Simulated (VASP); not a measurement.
# NiPt3 (P4/mmm) in VASP: further runs

The runs below take NiPt3 through single point, relaxation of cell and atoms, with PBE.

Program: VASP 6.6.1. These are calculated values, not measurements. Logs are shortened: lines on timing, memory, paths and dates and some standing lists are left out, and cuts for length are marked.

**1. The cell of the first run**

Symmetry: P4/mmm, No. 123, tetragonal system. The conventional cell has a = 2.764 Å, b = 2.764 Å, c = 7.577 Å, α = 90.00°, β = 90.00°, γ = 90.00°. Ni (site symmetry 4/mmm) has 8 Pt at 2.62 Å and 4 Ni at 2.76 Å within 3.5 Å. Within 3.5 Å of Pt (site symmetry 4mm) lie 4 Ni at 2.62 Å and 9 Pt at 2.76 to 3.48 Å. Within 3.6 Å of Pt (site symmetry 4/mmm) lie 12 Pt at 2.76 to 2.83 Å.

**2. Single point, PBE, collinear spin, ferromagnetic start**

The input, INCAR:

```
ALGO = Normal
EDIFF = 1E-6
ENCUT = 520
GGA = PE
ISIF = 2
ISMEAR = 0
ISPIN = 2
LASPH = T
LCHARG = F
LMAXMIX = 4
LORBIT = 11
LREAL = F
LWAVE = F
MAGMOM = 2 0 0 0
NBANDS = 32
NELM = 150
PREC = Accurate
SIGMA = 0.1
```

The input, KPOINTS:

```
k-points
0
Gamma
  6 6 2
```

The input, POSCAR:

```
NiPt3
1.0
    2.7640897289      0.0000000000      0.0000000000
    0.0000000000      2.7640897289      0.0000000000
    0.0000000000      0.0000000000      7.5770389320
Ni Pt
1 3
Direct
    0.5000000000      0.5000000000      0.5000000000
    0.0000000000      0.0000000000      0.7294808831
    0.5000000000      0.5000000000      0.0000000000
    0.0000000000      0.0000000000      0.2705191169
```

Potentials or basis: VASP PAW PBE potentials, release 64 (Ni, Pt).

Launch:

```
cat potpaw_PBE.64/Ni/POTCAR potpaw_PBE.64/Pt/POTCAR > POTCAR
mpirun -np 1 vasp_std > vasp.out
```

OUTCAR:

```text
EDIFF = 1E-6
   ENCUT = 520
   GGA = PE
   ISIF = 2
   ISMEAR = 0
   ISPIN = 2
   LASPH = T
   LORBIT = 11
   LREAL = F
   NELM = 150
   PREC = Accurate

 ion  position               nearest neighbor table
   1  0.500  0.500  0.500-   2 2.62   4 2.62   2 2.62   4 2.62   2 2.62   4 2.62   2 2.62   4 2.62

   2  0.000  0.000  0.729-   1 2.62   1 2.62   1 2.62   1 2.62   3 2.83   3 2.83   3 2.83   3 2.83
                             4 3.48
   3  0.500  0.500  0.000-   2 2.83   4 2.83   2 2.83   4 2.83   2 2.83   4 2.83   2 2.83   4 2.83

   4  0.000  0.000  0.271-   1 2.62   1 2.62   1 2.62   1 2.62   3 2.83   3 2.83   3 2.83   3 2.83
                             2 3.48

  LATTYP: Found a simple tetragonal cell.
 ALAT       =     2.7640897289
 C/A-ratio  =     2.7412420273

  Lattice vectors:

 A1 = (   2.7640897289,   0.0000000000,   0.0000000000)
 A2 = (   0.0000000000,   2.7640897289,   0.0000000000)
 A3 = (   0.0000000000,   0.0000000000,   7.5770389320)

Analysis of symmetry for initial positions (statically):
=====================================================================
 Subroutine PRICEL returns:
 Original cell was already a primitive cell.

 Routine SETGRP: Setting up the symmetry group for a
 simple tetragonal supercell.

 Subroutine GETGRP returns: Found 16 space group operations
 (whereof 16 operations were pure point group operations)
 out of a pool of 16 trial point group operations.

The static configuration has the point symmetry D_4h.

Analysis of symmetry for dynamics (positions and initial velocities):
=====================================================================
 Subroutine PRICEL returns:
 Original cell was already a primitive cell.

 Routine SETGRP: Setting up the symmetry group for a
 simple tetragonal supercell.

 Subroutine GETGRP returns: Found 16 space group operations
 (whereof 16 operations were pure point group operations)
 out of a pool of 16 trial point group operations.

The dynamic configuration has the point symmetry D_4h.

Analysis of structural, dynamic, and magnetic symmetry:
=====================================================================
 Subroutine PRICEL returns:
 Original cell was already a primitive cell.

 Routine SETGRP: Setting up the symmetry group for a
 simple tetragonal supercell.

 Subroutine GETGRP returns: Found 16 space group operations
 (whereof 16 operations were pure point group operations)
 out of a pool of 16 trial point group operations.
[... 125 lines left out ...]
   GGA     = PE    functional components
   LHFCALC =     F    Hartree Fock is set to
   AEXX    =    0.0000 exact exchange contribution
   IVDW    =     0    specifies the selected vdW correction
   LEPSILON=     F    determine dielectric tensor
   LRPA    =     F    only Hartree local field effects (RPA)
 spin polarized calculation
 Gauss-broadening in eV      SIGMA  =   0.10
  energy-cutoff  :      520.00
  volume of cell :       57.89
 maximum number of plane-waves:      1586
 NGX is ok and might be reduce to    24
   NGX = 11   NGY = 11   NGZ = 29

 number of electron      40.0000003 magnetization       1.4786510

 Free energy of the ion-electron system (eV)
  ---------------------------------------------------
  ext. energy  EPLUGINS =         0.00000000
  ---------------------------------------------------
  free energy    TOTEN  =       -24.08531216 eV

  energy without entropy =      -24.06123996  energy(sigma->0) =      -24.07327606

 E-fermi :  10.2523     XC(G=0): -13.2598

 val. band max:       10.2475049128   @ k =   0.5000   0.3333   0.5000
 cond. band min:      10.2538163942   @ k =   0.0000   0.0000   0.5000
 fundamental gap:      0.0063114814
 Fermi energy:        10.2523230336

 spin component 1

 k-point     1 :       0.0000    0.0000    0.0000
  band No.  band energies     occupation
      1       0.6440      1.00000
      2       2.9907      1.00000
      3       3.4311      1.00000
      4       4.1944      1.00000
      5       4.6436      1.00000
      6       4.9860      1.00000
[... 689 lines left out ...]
     31      20.4914      0.00000
     32      21.9721      0.00000
 Fermi energy:        10.2523230336

 spin component 2

 k-point     1 :       0.0000    0.0000    0.0000
  band No.  band energies     occupation
      1       0.6699      1.00000
      2       3.0321      1.00000
      3       3.4812      1.00000
      4       4.3150      1.00000
      5       4.7370      1.00000
      6       5.1439      1.00000
[... 689 lines left out ...]
     31      20.5490      0.00000
     32      22.0353      0.00000

------------------------ aborting loop because EDIFF is reached ----------------------------------------

  FORCE on cell =-STRESS in cart. coord.  units (eV):
  Direction    XX          YY          ZZ          XY          YZ          ZX
  --------------------------------------------------------------------------------------
  -------------------------------------------------------------------------------------
  Total       -0.1621443     -0.1621443     -0.1840741      0.0000000      0.0000000     -0.0000000
  in kB       -4.4875420     -4.4875420     -5.0944763      0.0000000      0.0000000     -0.0000000
  external PRESSURE =      -4.6898534 kB  Pullay stress =       0.0000000 kB

 VOLUME and BASIS-vectors are now :
 -----------------------------------------------------------------------------
  energy-cutoff  :      520.00
  volume of cell :       57.89
      direct lattice vectors                 reciprocal lattice vectors
     2.764089729  0.000000000  0.000000000     0.361782756  0.000000000  0.000000000
     0.000000000  2.764089729  0.000000000     0.000000000  0.361782756  0.000000000
     0.000000000  0.000000000  7.577038932     0.000000000  0.000000000  0.131977677

 POSITION                                       TOTAL-FORCE (eV/Angst)
 -----------------------------------------------------------------------------------
      1.38204      1.38204      3.78852         0.000000      0.000000      0.000000
      0.00000      0.00000      5.52731         0.000000      0.000000      0.014448
      1.38204      1.38204      0.00000         0.000000      0.000000      0.000000
      0.00000      0.00000      2.04973        -0.000000      0.000000     -0.014448
 -----------------------------------------------------------------------------------
    total drift:                                0.000000      0.000000     -0.000000

  FREE ENERGIE OF THE ION-ELECTRON SYSTEM (eV)
  ---------------------------------------------------
  free  energy   TOTEN  =       -24.0853121608 eV

  energy  without entropy=      -24.0612399634  energy(sigma->0) =      -24.07327606

 total charge

# of ion       s       p       d       tot
------------------------------------------
    1        0.437   0.466   8.285   9.188
    2        0.657   0.596   8.014   9.267
    3        0.621   0.569   8.030   9.221
    4        0.657   0.596   8.014   9.267
--------------------------------------------------
tot          2.371   2.229  32.344  36.944

 magnetization (x)

# of ion       s       p       d       tot
------------------------------------------
    1       -0.000  -0.004   0.771   0.767
    2       -0.004  -0.010   0.300   0.286
    3       -0.004  -0.005   0.152   0.144
    4       -0.004  -0.010   0.300   0.286
--------------------------------------------------
tot         -0.012  -0.030   1.524   1.481
```

OSZICAR:

```text
N       E                     dE             d eps       ncg     rms          rms(c)
DAV:   1     0.280569923617E+03    0.28057E+03   -0.19240E+04  2560   0.139E+03
DAV:   2    -0.107784264694E+02   -0.29135E+03   -0.27000E+03  2680   0.318E+02
DAV:   3    -0.261720429864E+02   -0.15394E+02   -0.14689E+02  3048   0.766E+01
DAV:   4    -0.264002322236E+02   -0.22819E+00   -0.22798E+00  2936   0.898E+00
DAV:   5    -0.264060326731E+02   -0.58004E-02   -0.58003E-02  3096   0.152E+00    0.252E+01
DAV:   6    -0.356637366641E+02   -0.92577E+01   -0.94385E+01  3112   0.132E+02    0.377E+01
DAV:   7    -0.252841826994E+02    0.10380E+02   -0.13046E+01  3448   0.628E+01    0.155E+01
DAV:   8    -0.261794357145E+02   -0.89525E+00   -0.10991E+01  3424   0.732E+01    0.228E+01
DAV:   9    -0.240615015017E+02    0.21179E+01   -0.61634E+00  3440   0.248E+01    0.324E+00
DAV:  10    -0.241129636062E+02   -0.51462E-01   -0.40074E-01  3320   0.492E+00    0.353E+00
DAV:  11    -0.241090070900E+02    0.39565E-02   -0.36011E-01  3272   0.737E+00    0.207E+00
DAV:  12    -0.240829763062E+02    0.26031E-01   -0.56786E-02  3480   0.344E+00    0.925E-01
DAV:  13    -0.240886710862E+02   -0.56948E-02   -0.11180E-02  3560   0.137E+00    0.959E-01
DAV:  14    -0.240864891944E+02    0.21819E-02   -0.22567E-03  3824   0.599E-01    0.561E-01
DAV:  15    -0.240853853527E+02    0.11038E-02   -0.17683E-03  3608   0.546E-01    0.152E-01
DAV:  16    -0.240853139355E+02    0.71417E-04   -0.42988E-04  3960   0.225E-01    0.407E-02
DAV:  17    -0.240853130051E+02    0.93041E-06   -0.20719E-05  3384   0.573E-02    0.214E-02
DAV:  18    -0.240853121608E+02    0.84425E-06   -0.23825E-06  1832   0.179E-02
   1 F= -.24085312E+02 E0= -.24073276E+02  d E =-.240722E-01  mag=     1.4777
```

stdout:

```text
POSCAR found type information on POSCAR NiPt
 POSCAR found :  2 types and       4 ions
 scaLAPACK will be used
 LDA part: xc-table for (Slater+PW92), standard interpolation
 POSCAR, INCAR and KPOINTS ok, starting setup
 FFT: planning ... GRIDC
 FFT: planning ... GRID_SOFT
 FFT: planning ... GRID
 WAVECAR not read
 entering main loop
```

Run time: 45 s. Hardware: 1 thread of Intel Xeon 6975P-C (Granite Rapids), shared host; peak memory 0.23 GiB.

What came out:

```
Free energy                                           : -24.0853 eV
Pressure                                              : -0.5 GPa
Largest force                                         : 0.014 eV/Å
Net moment                                            : 1.48 μB per cell
Site moments                                          : Ni +0.77; Pt +0.29, +0.14 (each value once) μB
Valence electrons inside the program's atomic spheres : Ni 9.19; Pt 9.27, 9.22 (each value once)
```

Forces on the atoms (eV/Å):
```
Ni   0.000  0.000  0.000
Pt   0.000  0.000  0.014
Pt   0.000  0.000  0.000
Pt   0.000  0.000 -0.014
```

Levels at points of the mesh, in eV from the Fermi level:
Spin up:
```
           k point  band 18  band 19  band 20  band 21  band 22  band 23
(0.00, 0.00, 0.00)    -1.15    -0.84    -0.76    -0.05     0.15     0.15
(0.50, 0.00, 0.00)    -0.23    -0.20    -0.18    -0.09    -0.07     1.55
(0.50, 0.50, 0.00)     0.58     0.58     0.84     1.85     1.85     7.29
(0.00, 0.00, 0.50)    -0.80    -0.65    -0.45    -0.45    -0.43    -0.16
(0.50, 0.00, 0.50)    -0.62    -0.62    -0.58     0.12     1.65     1.73
(0.50, 0.50, 0.50)     0.58     0.58     0.84     4.42     4.42     4.62
```
Spin down:
| k point | band 15 | band 16 | band 17 | band 18 | band 19 | band 20 | band 21 | band 22 | band 23 | band 24 |
| --- | --- | --- | --- | --- | --- | --- | --- | --- | --- | --- |
| (0.00, 0.00, 0.00) | -1.23 | -1.23 | -1.20 | -0.76 | -0.56 | -0.42 | 0.27 | 0.61 | 0.61 | 2.75 |
| (0.50, 0.00, 0.00) | -1.29 | -1.04 | -0.20 | -0.18 | -0.16 | 0.28 | 0.29 | 0.41 | 1.68 | 2.18 |
| (0.50, 0.50, 0.00) | 0.24 | 0.61 | 0.61 | 0.80 | 0.81 | 0.93 | 1.86 | 1.86 | 7.41 | 7.73 |
| (0.00, 0.00, 0.50) | -1.07 | -0.91 | -0.45 | -0.28 | -0.28 | -0.05 | -0.05 | 0.00 | 0.07 | 0.28 |
| (0.50, 0.00, 0.50) | -1.73 | -1.34 | -0.48 | -0.41 | -0.07 | 0.05 | 0.49 | 1.80 | 1.89 | 1.89 |
| (0.50, 0.50, 0.50) | -0.35 | -0.31 | -0.20 | 0.80 | 0.81 | 0.93 | 4.63 | 4.63 | 4.69 | 4.69 |

Caveat: the k points lie up to 0.41 Å⁻¹ apart; spin-orbit coupling is left out, which moves the levels of the heavy elements.

[end of part 1 of 2]
